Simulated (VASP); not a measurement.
Computed with PBE GGA, VASP's PBE PAW potentials (set 64) (plane waves; VASP).

VASP input:

### POSCAR
```
Cr
2.9264720
  0.9620754957   0.0000000000   0.0000000000
  0.0000000000   1.0000000000   0.0000000000
  0.0000000000   0.0000000000   0.9673046590
Cr
2
Cartesian
  0.0000000000   0.0000000000   0.0000000000
  0.4902188343   0.5000000000   0.4836523295
```

### INCAR
```
! general
SYSTEM  = Cr
PREC    = Accurate
ENCUT   = 550   ! plane-wave cut-off (eV)
LREAL   = .FALSE.
LASPH   = .TRUE.   ! aspherical one-centre terms

! electronic loop
EDIFF   = 1E-6   ! SCF stop (eV)
NELM    = 100
ALGO    = Normal
LMAXMIX = 4   ! l cut-off of mixed one-centre charges

! smearing
ISMEAR  = 1
SIGMA   = 0.1   ! width (eV)

! functional
GGA     = PE   ! PBE

! spin
ISPIN   = 2   ! spin-polarised
MAGMOM  = 1.5 -1.5

! ions
ISIF    = 2   ! forces and stress, cell fixed

! output
LWAVE   = .FALSE.
LCHARG  = .FALSE.
LORBIT  = 10
```

KPOINTS:
```
Automatic mesh
0
Gamma
12 11 12
0 0 0
```

POTCAR, in this order: Cr_pv (PBE.64 set). Program: vasp_std.

Question: What does the run give for the energy per atom (σ→0), cell moment, pressure, largest force, band gap (on the k-mesh)?

Answer: 
The energy per atom (σ→0) comes out as -9.518 eV/atom. The cell moment comes out as 0.00 μB, the band gap (on the k-mesh) is none (metal, semimetal or under 0.01 eV) and the pressure comes out as 1.88 GPa. The largest force is 0.160 eV/Å.

OSZICAR:
```
...
DAV:  10    -0.190361439070E+02   -0.88837E-03   -0.29924E-03 28128   0.589E-01    0.163E-01
DAV:  11    -0.190365032334E+02   -0.35933E-03   -0.37105E-03 24880   0.350E-01    0.112E-01
DAV:  12    -0.190367452164E+02   -0.24198E-03   -0.47714E-03 23808   0.438E-01    0.509E-02
DAV:  13    -0.190367876888E+02   -0.42472E-04   -0.37077E-04 23816   0.149E-01    0.326E-02
DAV:  14    -0.190368034882E+02   -0.15799E-04   -0.24390E-04 23496   0.870E-02    0.161E-02
DAV:  15    -0.190368078515E+02   -0.43634E-05   -0.15266E-04 23696   0.711E-02    0.288E-03
DAV:  16    -0.190368081140E+02   -0.26248E-06   -0.92458E-06 22496   0.220E-02
   1 F= -.19036808E+02 E0= -.19036982E+02  d E =0.522668E-03  mag=     0.0000
```

The crystal is antiferromagnetic Cr in a distorted bcc cell: the axes are strained to unequal lengths and the second atom is shifted off the cell's centre along the first axis, hence the force. The cell was not relaxed at this level. The run is one of a series of settings (ENCUT = 550 against the base run), some of them coarse on purpose.
